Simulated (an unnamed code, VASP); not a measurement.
# YCoO3: VASP beside the unnamed code

Aim: how closely do two programs agree when they are given the same cell, functional and k mesh? The cell is generated by rule, not measured, and may not be a known phase. The cell is taken from a series of runs on this material, whose earlier steps may have relaxed, scaled, displaced or heated it; both programs get it as it stands.

Main program and level: unnamed code; plane waves, with VASP 6.6.1 beside it; LDA.

The structure was built from a prototype and need not be the compound's stable phase.

## 1. Set-up

The structure is cubic, space group Pm-3m (No. 221). The conventional cell has a = 4.207 Å, b = 4.207 Å, c = 4.207 Å, α = 90.00°, β = 90.00°, γ = 90.00°. Nearest to Y lie 12 O at 2.98 Å. Nearest to Co lie 6 O at 2.10 Å. Nearest to O lie 2 Co at 2.10 Å and 4 Y at 2.98 Å. Farther neighbours and most contacts between anions are not listed.

As a file:

```cif
data_structure
_symmetry_space_group_name_H-M 'P 1'
_symmetry_Int_Tables_number 1
_cell_length_a 4.2075
_cell_length_b 4.2075
_cell_length_c 4.2075
_cell_angle_alpha 90.000
_cell_angle_beta 90.000
_cell_angle_gamma 90.000
_cell_volume 74.49
loop_
_atom_site_label
_atom_site_type_symbol
_atom_site_fract_x
_atom_site_fract_y
_atom_site_fract_z
_atom_site_occupancy
Y1 Y 0.00000 0.00000 0.00000 1
Co2 Co 0.50000 0.50000 0.50000 1
O3 O 0.50000 0.50000 0.00000 1
O4 O 0.50000 0.00000 0.50000 1
O5 O 0.00000 0.50000 0.50000 1
```

## 2. VASP: relaxation of cell and atoms, LDA

The relaxed volume is the usual yardstick between codes: in a stiff, nearly cubic crystal its relative difference is about their pressure difference at one cell divided by the bulk modulus.

Lines of VASP's logs that name or quote its potential files are left out.

Input file INCAR:

```
SYSTEM = YCoO3
PREC = Accurate
ENCUT = 600
EDIFF = 1E-7
ISMEAR = -1
SIGMA = 0.02
LREAL = .FALSE.
LASPH = .TRUE.
NELM = 100
ALGO = Normal
ISIF = 3
LWAVE = .FALSE.
LCHARG = .FALSE.
GGA = CA
IBRION = 2
NSW = 100
EDIFFG = -0.01
```

Input file POSCAR:

```
YCoO3
1.0
    4.2075000000      0.0000000000      0.0000000000
    0.0000000000      4.2075000000      0.0000000000
    0.0000000000      0.0000000000      4.2075000000
Y Co O
1 1 3
Direct
    0.0000000000      0.0000000000      0.0000000000
    0.5000000000      0.5000000000      0.5000000000
    0.5000000000      0.5000000000      0.0000000000
    0.5000000000      0.0000000000      0.5000000000
    0.0000000000      0.5000000000      0.5000000000
```

Input file KPOINTS:

```
regular mesh
0
G
  6 6 6
  0 0 0
```

PAW data sets: Y_sv, Co and O (LDA family, release 64).

Started as:

```console
$ mpirun -np 1 vasp_std > vasp.out
```

Numbers of over 12 decimals in the logs are rounded to 6 here.

The log of the run:

```text
[banner, memory and clock lines left out]
POSCAR found type information on POSCAR Y CoO
 POSCAR found :  3 types and       5 ions
 LDA part: xc-table for (Slater(with rela. corr.)+CA(PZ))
 , standard interpolation
 POSCAR, INCAR and KPOINTS ok, starting setup
 FFT: planning ... GRIDC
 FFT: planning ... GRID_SOFT
 FFT: planning ... GRID
 WAVECAR not read
 entering main loop
N       E                     dE             d eps       ncg     rms          rms(c)
DAV:   1     0.336519808810E+03    0.33652E+03   -0.21237E+04   920   0.193E+03
DAV:   2    -0.466809145873E+01   -0.34119E+03   -0.32969E+03  1019   0.430E+02
DAV:   3    -0.478708232200E+02   -0.43203E+02   -0.42462E+02  1310   0.142E+02
DAV:   4    -0.493950083724E+02   -0.15242E+01   -0.15176E+01  1437   0.266E+01
DAV:   5    -0.494498122600E+02   -0.54804E-01   -0.54577E-01  1300   0.408E+00    0.221E+01
DAV:   6    -0.541086672223E+02   -0.46589E+01   -0.98959E+01  1197   0.111E+02    0.444E+01
DAV:   7    -0.392871677812E+02    0.14821E+02   -0.35151E+01  1126   0.106E+02    0.128E+01
DAV:   8    -0.386945822963E+02    0.59259E+00   -0.60414E+00  1350   0.243E+01    0.734E+00
DAV:   9    -0.385102549053E+02    0.18433E+00   -0.64901E-01  1548   0.669E+00    0.415E+00
DAV:  10    -0.384927469910E+02    0.17508E-01   -0.13050E-01  1381   0.408E+00    0.887E-01
DAV:  11    -0.384914451443E+02    0.13018E-02   -0.10608E-02  1410   0.147E+00    0.244E-01
DAV:  12    -0.384909667493E+02    0.47839E-03   -0.15602E-03  1424   0.604E-01    0.858E-02
DAV:  13    -0.384910159571E+02   -0.49208E-04   -0.52623E-04  1529   0.283E-01    0.710E-02
DAV:  14    -0.384909545143E+02    0.61443E-04   -0.20023E-04  1470   0.224E-01    0.140E-02
DAV:  15    -0.384909529836E+02    0.15306E-05   -0.24520E-05  1449   0.597E-02    0.710E-03
DAV:  16    -0.384909527650E+02    0.21865E-06   -0.27546E-06  1302   0.126E-02    0.169E-03
DAV:  17    -0.384909527461E+02    0.18888E-07   -0.13596E-07   879   0.255E-03
   1 F= -.38490953E+02 E0= -.38481733E+02  d E =-.384910E+02
[...]
2 F= -.42182953E+02 E0= -.42181599E+02  d E =-.369200E+01
[...]
3 F= -.43403086E+02 E0= -.43399305E+02  d E =-.491213E+01
       N       E                     dE             d eps       ncg     rms          rms(c)
DAV:   1    -0.434271593583E+02   -0.24074E-01   -0.49314E-01  1208   0.753E+00    0.130E+00
DAV:   2    -0.434102927093E+02    0.16867E-01   -0.92374E-02  1230   0.437E+00    0.575E-01
DAV:   3    -0.434082205987E+02    0.20721E-02   -0.21885E-02  1207   0.345E+00    0.443E-01
DAV:   4    -0.434057808519E+02    0.24397E-02   -0.61190E-03  1390   0.172E+00    0.220E-01
DAV:   5    -0.434057037980E+02    0.77054E-04   -0.72266E-04  1402   0.210E-01    0.200E-01
DAV:   6    -0.434057625948E+02   -0.58797E-04   -0.35659E-04  1583   0.140E-01    0.521E-02
DAV:   7    -0.434057513696E+02    0.11225E-04   -0.69870E-05  1089   0.527E-02    0.170E-02
DAV:   8    -0.434057529899E+02   -0.16203E-05   -0.10317E-05  1489   0.225E-02    0.154E-02
DAV:   9    -0.434057534421E+02   -0.45223E-06   -0.93694E-07  1212   0.855E-03    0.657E-03
DAV:  10    -0.434057534154E+02    0.26662E-07   -0.31839E-07   959   0.631E-03
   4 F= -.43405753E+02 E0= -.43402328E+02  d E =-.491480E+01
[... lines that VASP prints between these steps are left out, but for these:]
 ZBRENT: interpolating
 reached required accuracy - stopping structural energy minimisation
```

OUTCAR, selected parts (step 2):

```text
 ion  position               nearest neighbor table
   1  0.000  0.000  0.000-   3 2.98   4 2.98   5 2.98   4 2.98   5 2.98   3 2.98   5 2.98   5 2.98
                             3 2.98   4 2.98   4 2.98   3 2.98   2 3.64   2 3.64   2 3.64   2 3.64
   2  0.500  0.500  0.500-   3 2.10   4 2.10   5 2.10   3 2.10   4 2.10   5 2.10   1 3.64   1 3.64
                             1 3.64   1 3.64   1 3.64   1 3.64   1 3.64   1 3.64
   3  0.500  0.500  0.000-   2 2.10   2 2.10   1 2.98   1 2.98   1 2.98   1 2.98
   4  0.500  0.000  0.500-   2 2.10   2 2.10   1 2.98   1 2.98   1 2.98   1 2.98
   5  0.000  0.500  0.500-   2 2.10   2 2.10   1 2.98   1 2.98   1 2.98   1 2.98

----------------------------------------------------------------------------------------

  volume of cell :      74.4856

  direct lattice vectors                    reciprocal lattice vectors
     4.207500000  0.000000000  0.000000000     0.237670826  0.000000000  0.000000000
     0.000000000  4.207500000  0.000000000     0.000000000  0.237670826  0.000000000
     0.000000000  0.000000000  4.207500000     0.000000000  0.000000000  0.237670826

 Following reciprocal coordinates:
            Coordinates               Weight
  0.000000  0.000000  0.000000      1.000000
  0.166667  0.000000  0.000000      6.000000
  0.333333  0.000000  0.000000      6.000000
  0.500000  0.000000  0.000000      3.000000
  0.166667  0.166667  0.000000     12.000000
  0.333333  0.166667  0.000000     24.000000
  0.500000  0.166667  0.000000     12.000000
  0.333333  0.333333  0.000000     12.000000
  0.500000  0.333333  0.000000     12.000000
  0.500000  0.500000  0.000000      3.000000
  0.166667  0.166667  0.166667      8.000000
  0.333333  0.166667  0.166667     24.000000
  0.500000  0.166667  0.166667     12.000000
[...]
5     -11.9439      2.00000
      6     -11.0412      2.00000
      7     -11.0246      2.00000
      8      -0.3110      2.00000
      9       0.6559      2.00000
     10       0.8931      2.00000
     11       1.2907      2.00000
     12       1.4307      2.00000
     13       2.5224      2.00000
     14       3.8577      2.00000
     15       3.9159      2.00000
     16       4.1368      2.00000
     17       5.9823      2.00000
     18       6.4912      2.00000
     19       6.5671      2.00000
     20       7.8993      0.00000
     21       9.1323      0.00000
     22      10.9083      0.00000
     23      10.9815      0.00000

 k-point    13 :       0.5000    0.1667    0.1667
  band No.  band energies     occupation
      1     -35.2326      2.00000
      2     -15.9377      2.00000
      3     -15.3931      2.00000
      4     -15.3043      2.00000
      5     -11.5940      2.00000
      6     -11.1978      2.00000
      7     -11.0405      2.00000
      8      -0.4069      2.00000
      9       0.6170      2.00000
     10       0.6857      2.00000
     11       0.9528      2.00000
     12       1.1282      2.00000
     13       2.6013      2.00000
     14       3.6594      2.00000
     15       3.8620      2.00000
     16       3.8981      2.00000
     17       6.0123      2.00000
     18       6.7985      1.99986
     19       6.9225      1.93475
     20       7.8675      0.00000
     21       9.5985      0.00000
     22      11.3438      0.00000
     23      11.6335      0.00000

 k-point    14 :       0.3333    0.3333    0.1667
  band No.  band energies     occupation
      1     -35.2274      2.00000
      2     -15.7285      2.00000
      3     -15.5996      2.00000
      4     -15.3134      2.00000
      5     -11.7215      2.00000
      6     -11.1144      2.00000
      7     -10.9793      2.00000
      8      -0.5848      2.00000
      9       0.3644      2.00000
     10       0.4766      2.00000
     11       0.8682      2.00000
     12       1.3527      2.00000
     13       1.8038      2.00000
     14       3.7767      2.00000
     15       4.0071      2.00000
     16       4.8190      2.00000
     17       6.5228      2.00000
     18       6.6065      2.00000
     19       6.6241      2.00000
     20       8.4295      0.00000
     21       9.9849      0.00000
     22      11.2427      0.00000
     23      11.5952      0.00000

 k-point    15 :       0.5000    0.3333    0.1667
  band No.  band energies     occupation
      1     -35.2218      2.00000
      2     -15.7855      2.00000
      3     -15.5962      2.00000
      4     -15.2908      2.00000
      5     -11.6425      2.00000
      6     -11.0440      2.00000
      7     -11.0415      2.00000
      8      -0.6914      2.00000
      9      -0.0980      2.00000
     10       0.3807      2.00000
     11       0.9754      2.00000
     12       1.0663      2.00000
     13       1.7863      2.00000
     14       3.8449      2.00000
     15       3.8823      2.00000
     16       4.9646      2.00000
     17       6.5955      2.00000
     18       6.7922      1.99990
     19       6.8849      1.98974
     20       8.4711      0.00000
     21      10.4721      0.00000
     22      11.7705      0.00000
     23      11.7960      0.00000

------------------------ aborting loop because EDIFF is reached ----------------------------------------

  FORCE on cell =-STRESS in cart. coord.  units (eV):
  Direction    XX          YY          ZZ          XY          YZ          ZX
  --------------------------------------------------------------------------------------
  augment   189.61238   189.61238   189.61238    -0.00000     0.00000    -0.00000
  -------------------------------------------------------------------------------------
  Total        0.0439725      0.0439725      0.0439725      0.0000000      0.0000000     -0.0000000
  in kB        1.4594508      1.4594508      1.4594508      0.0000000      0.0000000     -0.0000000
  external PRESSURE =       1.4594508 kB  Pullay stress =       0.0000000 kB

 VOLUME and BASIS-vectors are now :
 -----------------------------------------------------------------------------
  energy-cutoff  :      600.00
  volume of cell :       48.27
      direct lattice vectors                 reciprocal lattice vectors
     3.641112932 -0.000000000 -0.000000000     0.274641303  0.000000000 -0.000000000
    -0.000000000  3.641112932 -0.000000000     0.000000000  0.274641303 -0.000000000
     0.000000000  0.000000000  3.641112932     0.000000000  0.000000000  0.274641303

 POSITION                                       TOTAL-FORCE (eV/Angst)
 -----------------------------------------------------------------------------------
      0.00000      0.00000      0.00000         0.000000     -0.000000      0.000000
      1.82056      1.82056      1.82056         0.000000      0.000000      0.000000
      1.82056      1.82056     -0.00000         0.000000     -0.000000      0.000000
      1.82056     -0.00000      1.82056         0.000000      0.000000      0.000000
      0.00000      1.82056      1.82056        -0.000000      0.000000      0.000000
 -----------------------------------------------------------------------------------
    total drift:                                0.000000      0.000000      0.000000

  FREE ENERGIE OF THE ION-ELECTRON SYSTEM (eV)
  ---------------------------------------------------
  free  energy   TOTEN  =       -43.4057534154 eV

  energy  without entropy=      -43.3989019728  energy(sigma->0) =      -43.40232769

 reached required accuracy - stopping structural energy minimisation

[... 5 further parts left out ...]
```

This run has no spin polarisation, so a moment on Co, if there is one, isn't seen. Oxides and halides of Co are often magnetic insulators, and a metal at this level, without U or exact exchange, may be an artefact.

(Part 1 of 2 ends here.)

[Lines on the potential files, build, host, timing and source positions are cut from VASP's logs without a mark.]

[Logs are printed without paths, hosts, clocks, repeated set-up lines and the standing remarks that a program may print on its own settings, such as how far it seeks lower states.]

[Hosts, paths, dates, database ids (printed as entryN), source tags and the programs' standing remarks are cut or masked in the printed files.]

[VASP runs that did not converge can be left out without a line of their own.]
